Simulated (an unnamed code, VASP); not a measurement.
**One calculation of LiGe2As3, two programs**

INCAR

```
SYSTEM = LiGe2As3
PREC = Accurate
ENCUT = 600
EDIFF = 1E-7
ISMEAR = 0
SIGMA = 0.1
LREAL = .FALSE.
LASPH = .TRUE.
NELM = 60
ALGO = Normal
ISIF = 3
LWAVE = .FALSE.
LCHARG = .FALSE.
GGA = PE
IBRION = 2
NSW = 90
EDIFFG = -0.04
```

Contents of KPOINTS:

```
regular mesh
0
G
  6 6 2
  0 0 0
```

Contents of POSCAR:

```
LiGe2As3
1.0
    3.5972608500      0.0000000000      0.0000000000
   -1.7986304200      3.1153192800      0.0000000000
    0.0000000000      0.0000000000      8.8743915800
Li Ge As
1 2 3
Direct
    0.0000000000      0.0000000000      0.0000000000
    0.3333333300      0.6666666700      0.3461675400
    0.6666666700      0.3333333300      0.6538324600
    0.6666666700      0.3333333300      0.1923350800
    0.0000000000      0.0000000000      0.5000000000
    0.3333333300      0.6666666700      0.8076649200
```

Input for the unnamed code:

```yaml
crystal:
  lattice:
    - [3.59726085, 0.0, 0.0]
    - [-1.79863042, 3.11531928, 0.0]
    - [0.0, 0.0, 8.87439158]
  atoms:
    - { symbol: Li, position: [0.0, 0.0, 0.0] }
    - { symbol: Ge, position: [0.33333333, 0.66666667, 0.34616754] }
    - { symbol: Ge, position: [0.66666667, 0.33333333, 0.65383246] }
    - { symbol: As, position: [0.66666667, 0.33333333, 0.19233508] }
    - { symbol: As, position: [0.0, 0.0, 0.5] }
    - { symbol: As, position: [0.33333333, 0.66666667, 0.80766492] }
basis:
  ecutwfc: 420
kpoints:
  mp_grid: { grid: [6, 6, 2] }
hamiltonian:
  xc: pbe
scf:
  occupations: { method: gaussian, width: 0.1 }
  lower_state_search: "off"
output:
  forces: true
  stress: true
  eigenvalues: true
relax:
  adjacent_minimum: "off"
  f_tol: 0.04
  max_steps: 70
  cell: { stress_tol: 0.4 }
```

Alike in both runs: task relaxation of cell and atoms; functional PBE; k mesh 6 × 6 × 2; occupations gaussian, width 0.1 eV; no spin polarisation.

|  | VASP | unnamed code |
| --- | --- | --- |
| version | VASP 6.6.1 | unnamed code |
| potentials or method | VASP PAW PBE potentials, release 64 (Li_sv, Ge_d, As) | scalar-relativistic, plane waves, PAW |
| plane-wave cutoff (eV) | 600 | 420 |
| valence electrons in the cell | 46 | 76 |

VASP gave:

| Quantity | Value |
| --- | --- |
| gap on the k mesh at the Fermi level, each at its own relaxed structure (eV) | none |
| relaxed volume (Å³/atom) | 19.87 |
| relaxed cell length with the largest relative difference (Å) | 10.195 |
| energy change over the relaxation (meV/atom) | -236 |

Q: Which values does the unnamed code return?

A: gap on the k mesh at the Fermi level, each at its own relaxed structure (eV): none; relaxed volume (Å³/atom): 19.90; relaxed cell length with the largest relative difference (Å): 10.157; energy change over the relaxation (meV/atom): -232.

A gap of «none» marks a metal or a gap that the smearing closes. The two sets of potentials don't hold the same shells in valence.

Caveats: the cutoff is under 1.25 times the usual one of these potentials, so pressure, stress and relaxed cells hold a basis-set (Pulay) error (VASP); the volume moved by over 15 % (VASP).

How long it took:

|  | unnamed code | VASP |
| --- | --- | --- |
| wall time | 62 s | not given |
| run on | 1 thread | 1 core |
| processor | Arm Neoverse V2 | AMD EPYC 9R45 (Zen 5) |
| launch command | `dft run input.yaml --threads 1 --pin off --max-ram 2048MiB --backend cpu --events-out ev --progress --plain --runs-dir out` | `mpirun -np 1 vasp_std > vasp.out` |

Each time is that of a single run on a shared host, so it is rough. The unnamed code's time covers its whole relaxation, of 13 steps. The unnamed code was a development build. These times show the scale of the cost.
